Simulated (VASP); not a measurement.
Computed with PW91 GGA, VASP's PBE PAW potentials (set 64) (plane waves; VASP).

The input files of a VASP run:

### INCAR
```
SYSTEM = MoSe2
PREC = Accurate
ENCUT = 520
EDIFF = 1E-6
NELM = 100
ALGO = Normal
LREAL = .FALSE.
LASPH = .TRUE.
ISMEAR = 0
SIGMA = 0.05
GGA = 91
LMAXMIX = 4
LWAVE = .FALSE.
LCHARG = .FALSE.
IBRION = 2
ISIF = 3
NSW = 60
EDIFFG = -0.02
```

KPOINTS:
```
Automatic mesh
0
Gamma
7 7 2
0 0 0
```

**POSCAR**
```
MoSe2
1.0
  1.6658714222  -2.8853743791   0.0000000000
  1.6658714222   2.8853743791   0.0000000000
  0.0000000000   0.0000000000  14.1801653111
Mo Se
2 4
Cart
  1.6658714222   0.9617933833   3.5450413278
  1.6658714222  -0.9617933833  10.6351239833
  1.6658714222   0.9617933833  12.3048184802
  1.6658714222  -0.9617933833   5.2147358246
  1.6658714222  -0.9617933833   1.8753468309
  1.6658714222   0.9617933833   8.9654294865
```

POTCAR, in this order: Mo_sv Se (PBE.64 set). Program: vasp_std.

What VASP printed:

### OSZICAR
```
       N       E                     dE             d eps       ncg     rms          rms(c)
DAV:   1     0.447682386398E+03    0.44768E+03   -0.28745E+04  1136   0.154E+03
DAV:   2    -0.158047145710E+02   -0.46349E+03   -0.45355E+03  1252   0.377E+02
DAV:   3    -0.415337538882E+02   -0.25729E+02   -0.25549E+02  1247   0.766E+01
DAV:   4    -0.421542986613E+02   -0.62054E+00   -0.61837E+00  1230   0.113E+01
DAV:   5    -0.421687481709E+02   -0.14450E-01   -0.14443E-01  1290   0.161E+00    0.240E+01
DAV:   6    -0.408830518157E+02    0.12857E+01   -0.19763E+01  1067   0.220E+01    0.751E+00
DAV:   7    -0.403610277998E+02    0.52202E+00   -0.11963E+01  1083   0.155E+01    0.657E+00
DAV:   8    -0.399949568512E+02    0.36607E+00   -0.15612E+00  1246   0.644E+00    0.164E+00
DAV:   9    -0.399970517931E+02   -0.20949E-02   -0.17671E-01  1333   0.197E+00    0.917E-01
DAV:  10    -0.399920809777E+02    0.49708E-02   -0.35898E-02  1295   0.104E+00    0.142E-01
DAV:  11    -0.399924746321E+02   -0.39365E-03   -0.12348E-03  1204   0.196E-01    0.551E-02
DAV:  12    -0.399925253164E+02   -0.50684E-04   -0.37085E-04  1297   0.106E-01    0.156E-02
DAV:  13    -0.399925567729E+02   -0.31456E-04   -0.52205E-05  1167   0.360E-02    0.117E-02
DAV:  14    -0.399925604010E+02   -0.36281E-05   -0.13671E-05  1222   0.180E-02    0.249E-03
DAV:  15    -0.399925608546E+02   -0.45359E-06   -0.69304E-07   849   0.424E-03
   1 F= -.39992561E+02 E0= -.39992561E+02  d E =-.399926E+02
```

OUTCAR:
```
------------------------ aborting loop because EDIFF is reached ----------------------------------------
  FORCE on cell =-STRESS in cart. coord.  units (eV):
  Direction    XX          YY          ZZ          XY          YZ          ZX
  --------------------------------------------------------------------------------------
  Total       -0.0867378     -0.0867378      0.1119031      0.0000000      0.0000000     -0.0000000
  in kB       -1.0194450     -1.0194453      1.3152178      0.0000000      0.0000000     -0.0000000
  external PRESSURE =      -0.2412242 kB  Pullay stress =       0.0000000 kB
  volume of cell :      136.32
      direct lattice vectors                 reciprocal lattice vectors
     1.665871422 -2.885374379  0.000000000     0.300143212 -0.173287738  0.000000000
     1.665871422  2.885374379  0.000000000     0.300143212  0.173287738  0.000000000
     0.000000000  0.000000000 14.180165311     0.000000000  0.000000000  0.070521040
  FREE ENERGIE OF THE ION-ELECTRON SYSTEM (eV)
  ---------------------------------------------------
  free  energy   TOTEN  =       -39.9925608546 eV

  energy  without entropy=      -39.9925608546  energy(sigma->0) =      -39.99256085

 reached required accuracy - stopping structural energy minimisation
```
(Selected blocks of OUTCAR.)

OUTCAR:
```
 val. band max:        4.8771544103   @ k =   0.0000   0.0000   0.0000

 cond. band min:       6.1967737511   @ k =   0.1429   0.1429   0.0000


 Fermi energy:         5.2432940291

 k-point     1 :       0.0000    0.0000    0.0000
  band No.  band energies     occupation
      1     -55.9246      2.00000
      2     -55.9246      2.00000
      3     -30.1836      2.00000
      4     -30.1836      2.00000
      5     -30.0330      2.00000
      6     -30.0330      2.00000
      7     -30.0330      2.00000
      8     -30.0329      2.00000
      9      -9.4018      2.00000
     10      -9.3172      2.00000
     11      -8.4381      2.00000
     12      -8.3071      2.00000
     13      -0.8337      2.00000
     14      -0.3261      2.00000
     15       2.3107      2.00000
     16       2.6019      2.00000
     17       2.6019      2.00000
     18       2.6060      2.00000
     19       2.6060      2.00000
     20       3.5621      2.00000
     21       3.5622      2.00000
     22       3.5740      2.00000
     23       3.5740      2.00000
     24       3.7041      2.00000
     25       4.2198      2.00000
     26       4.8772      2.00000
     27       7.5138      0.00000
     28       7.5139      0.00000
     29       7.5336      0.00000
     30       7.5337      0.00000
     31       7.7311      0.00000

 k-point     2 :       0.1429    0.0000    0.0000
  band No.  band energies     occupation
      1     -55.9207      2.00000
      2     -55.9207      2.00000
      3     -30.1745      2.00000
      4     -30.1745      2.00000
      5     -30.0772      2.00000
      6     -30.0772      2.00000
      7     -30.0431      2.00000
      8     -30.0431      2.00000
      9      -9.1408      2.00000
     10      -9.0586      2.00000
     11      -8.2914      2.00000
     12      -8.1707      2.00000
     13      -0.5157      2.00000
     14      -0.0148      2.00000
     15       1.9006      2.00000
     16       1.9594      2.00000
     17       1.9759      2.00000
...
```

Without a dispersion term in the relaxation, distances and binding between the weakly bound layers, chains or molecules are unreliable, and so is what depends on them.

The compound is MoSe2 in the 2H layered structure. It was relaxed first, which changed the volume by +12 %. The start is the result of an earlier pass.
